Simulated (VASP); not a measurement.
The input files of a VASP run:

KPOINTS:
```
Automatic mesh
0
Gamma
7 7 7
0 0 0
```

### POSCAR
```
SrSe
1
   -0.0000000000     3.1503374139     3.1503374139
    3.1503374139    -0.0000000000     3.1503374139
    3.1503374139     3.1503374139    -0.0000000000
Sr Se
1 1
Direct
  0.0000000000   0.0000000000   0.0000000000
  0.5000000000   0.5000000000   0.5000000000
```

**INCAR**
```
SYSTEM = SrSe
PREC = Accurate
ENCUT = 400
EDIFF = 1E-6
NELM = 100
ALGO = Normal
LREAL = .FALSE.
LASPH = .TRUE.
ISMEAR = 0
SIGMA = 0.05
GGA = PE
LMAXMIX = 4
LWAVE = .FALSE.
LCHARG = .FALSE.
IBRION = 2
ISIF = 3
NSW = 60
EDIFFG = -0.01
```

POTCAR, in this order: Sr_sv Se (PBE.64 set). Program: vasp_std.

**Question.** Write an equivalent input for the unnamed code.

**Answer.** One equivalent input (not run):
Unnamed-code input:
```yaml
crystal:
  lattice:
    - [0.0000000, 3.1503374, 3.1503374]
    - [3.1503374, 0.0000000, 3.1503374]
    - [3.1503374, 3.1503374, 0.0000000]
  atoms:
    - { symbol: Sr, position: [0.0000000, 0.0000000, 0.0000000] }
    - { symbol: Se, position: [0.5000000, 0.5000000, 0.5000000] }
kpoints:
  mp_grid: { grid: [7, 7, 7] }
hamiltonian:
  xc: pbe
  pseudopotentials: { kind: paw }
scf:
  occupations: { method: gaussian, width: 0.05 }
  max_iter: 100
relax:
  max_steps: 60
  f_tol: 0.01
  cell: {}
output: { forces: true, stress: true, eigenvalues: true }
```
The two are equivalent in intent, not identical: each code has its own PAW files, so the cut-off isn't converted (ENCUT is set for VASP's; basis.ecutwfc is left out, and the unnamed code then takes the one that its files recommend); the unnamed code stops its SCF on the density residual and VASP on the energy change (EDIFF).

The compound is SrSe in the rock salt structure. It was relaxed first. The start is the result of an earlier pass.
